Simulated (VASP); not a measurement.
Level of theory: PBEsol GGA, VASP's PBE PAW potentials (set 64) (plane waves; VASP).

A VASP calculation is set up with these files.

### POSCAR
```
CdI2 monolayer
1
    4.2416415564     0.0000000000     0.0000000000
   -2.1208207783     3.6733696162    -0.0000000000
    0.0000000000    -0.0000000000    19.5604405760
I Cd
2 1
Direct
  0.6666670000   0.3333330000   0.4130246510
  0.3333330000   0.6666670000   0.5869753490
  0.0000000000   0.0000000000   0.5000000000
```

### KPOINTS
```
Automatic mesh
0
gamma
12 12 1
```

**INCAR**
```
SYSTEM = CdI2 monolayer
PREC = Normal
ENCUT = 400
EDIFF = 1E-6
NELM = 100
ALGO = Normal
LREAL = .FALSE.
LASPH = .TRUE.
ISMEAR = 0
SIGMA = 0.05
GGA = PS
LMAXMIX = 4
LWAVE = .FALSE.
LCHARG = .FALSE.
NELMIN = 4
LVHAR = .TRUE.
LORBIT = 11
```

POTCAR, in this order: I Cd (PBE.64 set). Program: vasp_std. Read from the step before: WAVECAR.

### Question
What does the run give for the energy per atom (σ→0)?

### Answer

```
Property                       Result
---------------------  --------------
energy per atom (σ→0)  -2.115 eV/atom
```

**OSZICAR**
```
       N       E                     dE             d eps       ncg     rms          rms(c)
DAV:   1    -0.634640636816E+01   -0.63464E+01   -0.35668E-03   693   0.869E-01    0.476E-03
DAV:   2    -0.634640621417E+01    0.15399E-06   -0.58375E-07   657   0.737E-03    0.159E-03
DAV:   3    -0.634640610128E+01    0.11288E-06   -0.14118E-07   550   0.301E-03    0.867E-04
DAV:   4    -0.634640605830E+01    0.42982E-07   -0.23385E-08   463   0.144E-03
   1 F= -.63464061E+01 E0= -.63464061E+01  d E =-.200284E-13
```

The cell is a sheet with vacuum, built from CdI2 (1T layered).
